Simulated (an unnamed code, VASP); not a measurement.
**AlRh (Al-Rh-Rh-Al stack, (100) layers) in two plane-wave programs**

One calculation is typed for both programs; each brings its own data sets. How far apart do they land? The cell is taken from a series of runs on this material, whose earlier steps may have relaxed, scaled, displaced or heated it; both programs get it as it stands.

Calculated with the unnamed code; plane waves, with VASP 6.6.1 beside it; PBEsol.

## 1. Set-up

The cell holds 4 atoms: 2 Al and 2 Rh. Cell: a = 3.047 Å, b = 3.047 Å, c = 35.200 Å, α = 90.0°, β = 90.0°, γ = 90.0°. It derives from AlRh. Vacuum lies along c.

Structure file:

```xyz
4
Lattice="3.0466 0.0000 0.0000 0.0000 3.0466 0.0000 0.0000 0.0000 35.2000" Properties=species:S:1:pos:R:3
Al    0.0000    0.0000    6.3286
Al    1.5233    1.5233   10.3714
Rh    1.5233    1.5233    7.3850
Rh    0.0000    0.0000    9.3150
```

## 2. VASP: zone-centre phonons, PBEsol

Second derivatives magnify differences that forces hide, and they need a tight electronic threshold.

Lines of VASP's logs that name or quote its potential files are left out.

Contents of INCAR:

```
SYSTEM = AlRh
PREC = Accurate
ENCUT = 500
EDIFF = 1E-08
NELM = 120
ISMEAR = 1
SIGMA = 0.2
LREAL = .FALSE.
ALGO = Normal
GGA = PS
NBANDS = 24
LASPH = .TRUE.
LORBIT = 11
LWAVE = .FALSE.
LCHARG = .FALSE.
ISIF = 2
IBRION = 8
GGA_COMPAT = .FALSE.
NELMDL = -8
KPAR = 2
```

Contents of POSCAR:

```
AlRh
1.0
    3.0466293398      0.0000000000      0.0000000000
    0.0000000000      3.0466293398      0.0000000000
    0.0000000000      0.0000000000     35.1999998240
Al Rh
2 2
Direct
    0.0000000000      0.0000000000      0.1797889815
    0.5000000000      0.5000000000      0.2946428391
    0.5000000000      0.5000000000      0.2098008549
    0.0000000000      0.0000000000      0.2646309657
```

Contents of KPOINTS:

```
Automatic mesh
0
Gamma
6 6 1
0 0 0
```

The projector-augmented-wave data sets are Al and Rh_pv (PBE family, release 64).

On the command line:

```console
$ mpirun -np 2 vasp_std
```

Numbers of over 12 decimals in the logs are rounded to 6 here.

The program printed:

```text
[banner, memory and clock lines left out]
running    2 mpi-ranks, on    1 nodes
 distrk:  each k-point on    1 cores,    2 groups
 distr:  one band on    1 cores,    1 groups

 POSCAR found type information on POSCAR AlRh
 POSCAR found :  2 types and       4 ions
|                                                                             |
|               ----> ADVICE to this user running VASP <----                  |
|                                                                             |
|     You enforced a specific xc type in the INCAR file but a different       |
|     [... a line on the potential file left out ...]
|     I HOPE YOU KNOW WHAT YOU ARE DOING!                                     |
|                                                                             |

 LDA part: xc-table for (Slater+PW92), standard interpolation
 POSCAR, INCAR and KPOINTS ok, starting setup
 FFT: planning ... GRIDC
 FFT: planning ... GRID_SOFT
 FFT: planning ... GRID
 WAVECAR not read
 entering main loop
       N       E                     dE             d eps       ncg     rms          rms(c)
DAV:   1     0.212007414437E+03    0.21201E+03   -0.18785E+04   648   0.112E+03
DAV:   2    -0.182225950603E+02   -0.23023E+03   -0.22155E+03   616   0.273E+02
DAV:   3    -0.273406698698E+02   -0.91181E+01   -0.88869E+01   608   0.519E+01
DAV:   4    -0.274733347508E+02   -0.13266E+00   -0.13258E+00   728   0.677E+00
DAV:   5    -0.274758578133E+02   -0.25231E-02   -0.25229E-02   680   0.751E-01
DAV:   6    -0.274759944647E+02   -0.13665E-03   -0.13665E-03   760   0.150E-01
DAV:   7    -0.274759981585E+02   -0.36938E-05   -0.36937E-05   672   0.181E-02
DAV:   8    -0.274759983879E+02   -0.22944E-06   -0.22955E-06   752   0.294E-03    0.133E+01
DAV:   9    -0.258666129491E+02    0.16094E+01   -0.24962E+00   536   0.120E+01    0.455E+00
DAV:  10    -0.254086044463E+02    0.45801E+00   -0.10331E+00   576   0.409E+00    0.238E+00
DAV:  11    -0.253293289104E+02    0.79276E-01   -0.33656E-01   568   0.423E+00    0.547E-01
DAV:  12    -0.253120934584E+02    0.17235E-01   -0.21810E-02   608   0.860E-01    0.214E-01
DAV:  13    -0.253087677220E+02    0.33257E-02   -0.37691E-03   600   0.403E-01    0.133E-01
DAV:  14    -0.253086187859E+02    0.14894E-03   -0.27379E-03   520   0.252E-01    0.569E-02
[...]
DAV:  23    -0.253130420235E+02   -0.34570E-05   -0.72579E-08   488   0.689E-04    0.312E-04
DAV:  24    -0.253130491080E+02   -0.70844E-05   -0.37044E-07   464   0.888E-04    0.146E-04
DAV:  25    -0.253130504491E+02   -0.13411E-05   -0.40413E-08   424   0.322E-04    0.136E-04
DAV:  26    -0.253130512361E+02   -0.78698E-06   -0.28360E-08   368   0.237E-04    0.271E-05
DAV:  27    -0.253130513178E+02   -0.81701E-07    0.17013E-09   392   0.920E-05    0.156E-05
DAV:  28    -0.253130513815E+02   -0.63767E-07    0.20379E-09   344   0.650E-05    0.105E-05
DAV:  29    -0.253130514093E+02   -0.27744E-07    0.24780E-09   392   0.382E-05    0.442E-06
DAV:  30    -0.253130514188E+02   -0.95642E-08    0.25595E-09   392   0.325E-05
   1 F= -.25313051E+02 E0= -.25307424E+02  d E =-.168836E-01
 Linear response reoptimize wavefunctions to high precision
DAV:   1    -0.253130514247E+02   -0.59017E-08    0.25725E-09   384   0.204E-05
DAV:   2    -0.253130514248E+02   -0.21828E-10    0.26156E-09   368   0.112E-05
DAV:   3    -0.253130514247E+02    0.29104E-10    0.26237E-09   376   0.845E-06
 Linear response DOF=           4
 Linear response progress:
  Degree of freedom:   1/  4
       N       E                     dE             d eps       ncg     rms          rms(c)
RMM:   1    -0.585442140167E-02   -0.58544E-02    0.37848E-03  1324   0.995E-01
RMM:   2    -0.569069987742E-02    0.16372E-03   -0.82379E-04  1133   0.156E-01    0.647E-02
RMM:   3    -0.563108219632E-02    0.59618E-04   -0.16344E-04  1146   0.754E-02    0.341E-02
RMM:   4    -0.567005962648E-02   -0.38977E-04   -0.10859E-04  1232   0.534E-02    0.729E-03
RMM:   5    -0.566445768654E-02    0.56019E-05   -0.64094E-06  1177   0.181E-02    0.425E-03
RMM:   6    -0.566340208929E-02    0.10556E-05   -0.18491E-06  1184   0.857E-03    0.264E-03
RMM:   7    -0.566264435073E-02    0.75774E-06   -0.11544E-07  1154   0.384E-03    0.129E-03
RMM:   8    -0.566202072741E-02    0.62362E-06   -0.24787E-08  1212   0.167E-03    0.383E-04
RMM:   9    -0.566206018739E-02   -0.39460E-07   -0.28788E-08  1240   0.728E-04    0.162E-04
RMM:  10    -0.566213026689E-02   -0.70079E-07   -0.23817E-09  1282   0.209E-04    0.958E-05
RMM:  11    -0.566215724427E-02   -0.26977E-07   -0.92715E-10  1189   0.105E-04    0.129E-05
RMM:  12    -0.566215695169E-02    0.29258E-09   -0.20713E-10  1347   0.339E-05    0.611E-06
 first order change of Fermi-energy  -0.35119E-03
 force on displaced ion       1 direction 1 :  -8.445   0.000  -0.004
 Linear response progress:
  Degree of freedom:   2/  4
       N       E                     dE             d eps       ncg     rms          rms(c)
RMM:   1    -0.179131463947E-01   -0.17913E-01    0.37815E-03  1285   0.813E-01
RMM:   2    -0.166856089659E-01    0.12275E-02   -0.25121E-03   741   0.211E-01    0.154E-01
RMM:   3    -0.171933473822E-01   -0.50774E-03   -0.35956E-03   766   0.311E-01    0.225E-01
RMM:   4    -0.164930079952E-01    0.70034E-03   -0.16293E-03   713   0.226E-01    0.649E-02
RMM:   5    -0.164703021473E-01    0.22706E-04   -0.23373E-04   711   0.950E-02    0.264E-02
RMM:   6    -0.164511268595E-01    0.19175E-04   -0.42965E-05   713   0.442E-02    0.789E-03
RMM:   7    -0.164394602110E-01    0.11667E-04   -0.84045E-06   756   0.154E-02    0.436E-03
RMM:   8    -0.164321486665E-01    0.73115E-05   -0.25359E-06   778   0.451E-03    0.210E-03
RMM:   9    -0.164292309263E-01    0.29177E-05   -0.51402E-07   764   0.243E-03    0.133E-03
RMM:  10    -0.164286882554E-01    0.54267E-06   -0.10762E-07   749   0.151E-03    0.161E-04
RMM:  11    -0.164285769995E-01    0.11126E-06   -0.10344E-07   802   0.344E-04    0.148E-04
RMM:  12    -0.164285352576E-01    0.41742E-07   -0.18131E-08   787   0.160E-04    0.398E-05
RMM:  13    -0.164284589006E-01    0.76357E-07    0.59886E-09   786   0.642E-05    0.256E-05
RMM:  14    -0.164283610092E-01    0.97891E-07   -0.22414E-09   800   0.907E-05    0.347E-05
RMM:  15    -0.164283611792E-01   -0.17003E-09    0.18975E-08   778   0.300E-05    0.209E-05
 first order change of Fermi-energy  -0.10873E+00
 force on displaced ion       1 direction 3 :  -0.000   0.000  -5.835
 Linear response progress:
  Degree of freedom:   3/  4
       N       E                     dE             d eps       ncg     rms          rms(c)
RMM:   1    -0.371084597644E+00   -0.37108E+00    0.25704E+01   809   0.727E+01
RMM:   2    -0.508626303281E+00   -0.13754E+00   -0.17005E-01  1133   0.306E+00    0.119E-01
RMM:   3    -0.509852632281E+00   -0.12263E-02   -0.37877E-03  1312   0.371E-01    0.708E-02
RMM:   4    -0.509702600609E+00    0.15003E-03   -0.41544E-04  1269   0.126E-01    0.134E-02
RMM:   5    -0.509645828502E+00    0.56772E-04   -0.46718E-05  1437   0.347E-02    0.748E-03
RMM:   6    -0.509608474526E+00    0.37354E-04   -0.68008E-06  1315   0.137E-02    0.241E-03
RMM:   7    -0.509605195093E+00    0.32794E-05   -0.21309E-06  1274   0.671E-03    0.179E-03
RMM:   8    -0.509604649994E+00    0.54510E-06   -0.63717E-07  1255   0.313E-03    0.596E-04
RMM:   9    -0.509604470742E+00    0.17925E-06   -0.76919E-07  1383   0.133E-03    0.312E-04
RMM:  10    -0.509604827347E+00   -0.35660E-06   -0.35396E-07  1318   0.671E-04    0.754E-05
RMM:  11    -0.509605487934E+00   -0.66059E-06   -0.12913E-07  1425   0.315E-04    0.400E-05
RMM:  12    -0.509605896810E+00   -0.40888E-06   -0.32376E-07  1380   0.162E-04    0.177E-05
RMM:  13    -0.509606014746E+00   -0.11794E-06   -0.25507E-07  1406   0.960E-05    0.764E-06
RMM:  14    -0.509605953078E+00    0.61669E-07   -0.23712E-07  1369   0.692E-05    0.110E-05
RMM:  15    -0.509605952815E+00    0.26296E-09   -0.16172E-07  1361   0.445E-05    0.160E-05
RMM:  16    -0.509605939665E+00    0.13150E-07   -0.15792E-08  1254   0.316E-05    0.153E-05
RMM:  17    -0.509605941121E+00   -0.14563E-08   -0.27259E-08  1184   0.227E-05    0.116E-05
 first order change of Fermi-energy   0.28464E-03
 force on displaced ion       3 direction 1 :  -8.899   0.000   0.007
 Linear response progress:
  Degree of freedom:   4/  4
       N       E                     dE             d eps       ncg     rms          rms(c)
RMM:   1    -0.477758743467E+00   -0.47776E+00    0.27383E+01   525   0.716E+01
RMM:   2    -0.613643600125E+00   -0.13588E+00   -0.16758E-01   710   0.300E+00    0.187E-01
RMM:   3    -0.614724479272E+00   -0.10809E-02   -0.37334E-03   767   0.409E-01    0.152E-01
RMM:   4    -0.614451575101E+00    0.27290E-03   -0.15568E-03   749   0.253E-01    0.129E-01
RMM:   5    -0.614220884458E+00    0.23069E-03   -0.49524E-04   748   0.163E-01    0.382E-02
RMM:   6    -0.614138805452E+00    0.82079E-04   -0.10946E-04   791   0.732E-02    0.113E-02
RMM:   7    -0.614099329908E+00    0.39476E-04   -0.14123E-05   855   0.225E-02    0.572E-03
RMM:   8    -0.614072044767E+00    0.27285E-04   -0.70222E-06   770   0.110E-02    0.159E-03
RMM:   9    -0.614068685693E+00    0.33591E-05   -0.64091E-06   842   0.425E-03    0.811E-04
RMM:  10    -0.614067522963E+00    0.11627E-05   -0.47420E-06   855   0.171E-03    0.562E-04
RMM:  11    -0.614061818418E+00    0.57045E-05   -0.37104E-06   805   0.146E-03    0.343E-04
RMM:  12    -0.614061353219E+00    0.46520E-06   -0.27557E-06   817   0.811E-04    0.202E-04
RMM:  13    -0.614059773283E+00    0.15799E-05   -0.21700E-06   840   0.768E-04    0.112E-04
RMM:  14    -0.614059045060E+00    0.72822E-06   -0.15807E-06   850   0.423E-04    0.714E-05
[...]
RMM:  18    -0.614058469077E+00    0.63646E-07   -0.54404E-07   839   0.938E-05    0.619E-06
RMM:  19    -0.614058445780E+00    0.23297E-07   -0.40898E-07   819   0.707E-05    0.369E-06
RMM:  20    -0.614058459325E+00   -0.13545E-07   -0.32016E-07   819   0.480E-05    0.252E-06
RMM:  21    -0.614058467478E+00   -0.81528E-08   -0.24280E-07   832   0.363E-05    0.200E-06
RMM:  22    -0.614058467613E+00   -0.13529E-09   -0.18191E-07   776   0.254E-05    0.110E-06
RMM:  23    -0.614058467796E+00   -0.18286E-09   -0.13584E-07   759   0.198E-05    0.938E-07
RMM:  24    -0.614058468490E+00   -0.69353E-09   -0.10540E-07   737   0.161E-05    0.522E-07
RMM:  25    -0.614058469405E+00   -0.91472E-09   -0.80919E-08   657   0.132E-05    0.346E-07
 first order change of Fermi-energy   0.98691E-01
 force on displaced ion       3 direction 3 :   0.000  -0.000  -8.033
 Linear response finished
```

Hardware: 2 MPI ranks of AMD EPYC 7R43 (Zen 3), shared host.

Parts of OUTCAR (step 2):

```text
ion  position               nearest neighbor table
   1  0.000  0.000  0.180-   3 2.40   3 2.40   3 2.40   3 2.40   4 2.99
   2  0.500  0.500  0.295-   4 2.40   4 2.40   4 2.40   4 2.40   3 2.99
   3  0.500  0.500  0.210-   1 2.40   1 2.40   1 2.40   1 2.40   4 2.89   4 2.89   4 2.89   4 2.89
                             2 2.99
   4  0.000  0.000  0.265-   2 2.40   2 2.40   2 2.40   2 2.40   3 2.89   3 2.89   3 2.89   3 2.89
                             1 2.99

  LATTYP: Found a simple tetragonal cell.
 ALAT       =     3.0466293398
 C/A-ratio  =    11.5537519987

 Subroutine GETGRP returns: Found 16 space group operations
 (whereof  8 operations were pure point group operations)

The static configuration has the point symmetry C_4v.
 The point group associated with its full space group is D_4h.

 Found     10 irreducible k-points:

   k-points           NKPTS =     10   k-points in BZ     NKDIM =     10   number of bands    NBANDS=     24

   dimension x,y,z NGX =    24 NGY =   24 NGZ =  270
   dimension x,y,z NGXF=    48 NGYF=   48 NGZF=  540

   ENCUT  =  500.0 eV  36.75 Ry    6.06 a.u.   5.55  5.55 64.18*2*pi/ulx,y,z

   NELECT =      36.0000    total number of electrons

 k-points in reciprocal lattice and weights: Automatic mesh
   0.00000000  0.00000000  0.00000000       0.028
   0.16666667  0.00000000  0.00000000       0.111
   0.33333333  0.00000000  0.00000000       0.111
   0.50000000  0.00000000  0.00000000       0.056
   0.16666667  0.16666667  0.00000000       0.111
   0.33333333  0.16666667  0.00000000       0.222
   0.50000000  0.16666667  0.00000000       0.111
   0.33333333  0.33333333  0.00000000       0.111
   0.50000000  0.33333333  0.00000000       0.111
   0.50000000  0.50000000  0.00000000       0.028

 average (electrostatic) potential at core
       1 -81.0402       2 -81.0402       3 -82.9414       4 -82.9414

  Total        0.1574595      0.1574595      0.2563145      0.0000000      0.0000000      0.0000000
  in kB        0.7721427      0.7721427      1.2569032      0.0000000      0.0000000      0.0000000
  external PRESSURE =       0.9337295 kB  Pullay stress =       0.0000000 kB

  energy-cutoff  :      500.00
  volume of cell :      326.72
      direct lattice vectors                 reciprocal lattice vectors
     3.046629340  0.000000000  0.000000000     0.328231593  0.000000000  0.000000000
     0.000000000  3.046629340  0.000000000     0.000000000  0.328231593  0.000000000
     0.000000000  0.000000000 35.199999824     0.000000000  0.000000000  0.028409091

 POSITION                                       TOTAL-FORCE (eV/Angst)
 -----------------------------------------------------------------------------------
      0.00000      0.00000      6.32857         0.000000     -0.000000     -0.100054
      1.52331      1.52331     10.37143         0.000000      0.000000      0.100054
      1.52331      1.52331      7.38499         0.000000      0.000000      0.069326
      0.00000      0.00000      9.31501         0.000000     -0.000000     -0.069326
 -----------------------------------------------------------------------------------
    total drift:                                0.000000     -0.000000      0.000033

 Eigenvectors and eigenvalues of the dynamical matrix
 ----------------------------------------------------

   1 f  =    9.867213 THz    61.997529 2PiTHz  329.134807 cm-1    40.807497 meV
             X         Y         Z           dx          dy          dz
      0.000000  0.000000  6.328572     0.014346    0.629143    0.000000
      1.523315  1.523315 10.371428     0.014346    0.629143   -0.000000
      1.523315  1.523315  7.384990    -0.007351   -0.322365   -0.000000
      0.000000  0.000000  9.315010    -0.007351   -0.322365    0.000000

   2 f  =    9.867213 THz    61.997529 2PiTHz  329.134807 cm-1    40.807497 meV
             X         Y         Z           dx          dy          dz
      0.000000  0.000000  6.328572    -0.629143    0.014346   -0.000000
      1.523315  1.523315 10.371428    -0.629143    0.014346    0.000000
      1.523315  1.523315  7.384990     0.322365   -0.007351    0.000000
      0.000000  0.000000  9.315010     0.322365   -0.007351    0.000000

   3 f  =    9.649217 THz    60.627820 2PiTHz  321.863240 cm-1    39.905938 meV
             X         Y         Z           dx          dy          dz
      0.000000  0.000000  6.328572     0.634011   -0.022040   -0.000000
      1.523315  1.523315 10.371428    -0.634011    0.022040   -0.000000
      1.523315  1.523315  7.384990    -0.312132    0.010850    0.000000
      0.000000  0.000000  9.315010     0.312132   -0.010850   -0.000000

   4 f  =    9.649217 THz    60.627820 2PiTHz  321.863240 cm-1    39.905938 meV
             X         Y         Z           dx          dy          dz
      0.000000  0.000000  6.328572     0.022040    0.634011   -0.000000
      1.523315  1.523315 10.371428    -0.022040   -0.634011    0.000000
      1.523315  1.523315  7.384990    -0.010850   -0.312132    0.000000
      0.000000  0.000000  9.315010     0.010850    0.312132   -0.000000

   5 f  =    8.221046 THz    51.654357 2PiTHz  274.224587 cm-1    33.999500 meV
             X         Y         Z           dx          dy          dz
      0.000000  0.000000  6.328572     0.000000   -0.000000   -0.635505
      1.523315  1.523315 10.371428     0.000000    0.000000    0.635505
      1.523315  1.523315  7.384990     0.000000   -0.000000    0.310054
      0.000000  0.000000  9.315010     0.000000   -0.000000   -0.310054

   6 f  =    7.795153 THz    48.978389 2PiTHz  260.018306 cm-1    32.238147 meV
             X         Y         Z           dx          dy          dz
      0.000000  0.000000  6.328572     0.000000   -0.000000   -0.629322
      1.523315  1.523315 10.371428     0.000000   -0.000000   -0.629322
      1.523315  1.523315  7.384990     0.000000    0.000000    0.322418
      0.000000  0.000000  9.315010     0.000000   -0.000000    0.322418

   7 f  =    3.938669 THz    24.747387 2PiTHz  131.379855 cm-1    16.289019 meV
             X         Y         Z           dx          dy          dz
      0.000000  0.000000  6.328572    -0.000000    0.000000    0.310054
      1.523315  1.523315 10.371428     0.000000   -0.000000   -0.310054
      1.523315  1.523315  7.384990    -0.000000    0.000000    0.635505
      0.000000  0.000000  9.315010     0.000000   -0.000000   -0.635505

   8 f  =    2.190289 THz    13.761994 2PiTHz   73.060189 cm-1     9.058305 meV
             X         Y         Z           dx          dy          dz
      0.000000  0.000000  6.328572     0.235026   -0.205686    0.000000
      1.523315  1.523315 10.371428    -0.235026    0.205686    0.000000
      1.523315  1.523315  7.384990     0.477392   -0.417795    0.000000
      0.000000  0.000000  9.315010    -0.477392    0.417795   -0.000000

   9 f  =    2.190289 THz    13.761994 2PiTHz   73.060189 cm-1     9.058305 meV
             X         Y         Z           dx          dy          dz
      0.000000  0.000000  6.328572    -0.205686   -0.235026    0.000000
      1.523315  1.523315 10.371428     0.205686    0.235026    0.000000
      1.523315  1.523315  7.384990    -0.417795   -0.477392    0.000000
      0.000000  0.000000  9.315010     0.417795    0.477392    0.000000

  10 f/i=    0.001733 THz     0.010886 2PiTHz    0.057795 cm-1     0.007166 meV
             X         Y         Z           dx          dy          dz
      0.000000  0.000000  6.328572    -0.000000   -0.000000   -0.322418
      1.523315  1.523315 10.371428    -0.000000   -0.000000   -0.322418
      1.523315  1.523315  7.384990    -0.000000   -0.000000   -0.629322
      0.000000  0.000000  9.315010    -0.000000   -0.000000   -0.629322

  11 f/i=    0.002667 THz     0.016759 2PiTHz    0.088973 cm-1     0.011031 meV
             X         Y         Z           dx          dy          dz
      0.000000  0.000000  6.328572    -0.278962    0.161720   -0.000000
      1.523315  1.523315 10.371428    -0.278962    0.161720   -0.000000
      1.523315  1.523315  7.384990    -0.544436    0.315621   -0.000000
      0.000000  0.000000  9.315010    -0.544436    0.315621   -0.000000

  12 f/i=    0.002667 THz     0.016759 2PiTHz    0.088973 cm-1     0.011031 meV
             X         Y         Z           dx          dy          dz
      0.000000  0.000000  6.328572     0.161720    0.278962   -0.000000
      1.523315  1.523315 10.371428     0.161720    0.278962   -0.000000
      1.523315  1.523315  7.384990     0.315621    0.544436   -0.000000
      0.000000  0.000000  9.315010     0.315621    0.544436   -0.000000

 ELASTIC MODULI CONTR FROM IONIC RELAXATION (kBar)
 Direction    XX          YY          ZZ          XY          YZ          ZX
 --------------------------------------------------------------------------------
 XX        -371.8858   -371.8858   -245.6397      0.0000     -0.0000      0.0000
 YY        -371.8858   -371.8858   -245.6397      0.0000     -0.0000      0.0000
 ZZ        -245.6397   -245.6397   -179.6663      0.0000     -0.0000      0.0000
 XY           0.0000      0.0000      0.0000      0.0000      0.0000      0.0000
 YZ          -0.0000     -0.0000     -0.0000      0.0000   -135.1631     -0.0000
 ZX           0.0000      0.0000      0.0000      0.0000     -0.0000   -142.0398
 --------------------------------------------------------------------------------
```

(Part 1 of 2 ends here.)

[Lines on the potential files, build, host, timing and source positions are cut from VASP's logs without a mark.]

[Logs are printed without paths, hosts, clocks, repeated set-up lines and the standing remarks that a program may print on its own settings, such as how far it seeks lower states.]

[Hosts, paths, dates, database ids (printed as entryN), source tags and the programs' standing remarks are cut or masked in the printed files.]

[VASP runs that did not converge can be left out without a line of their own.]
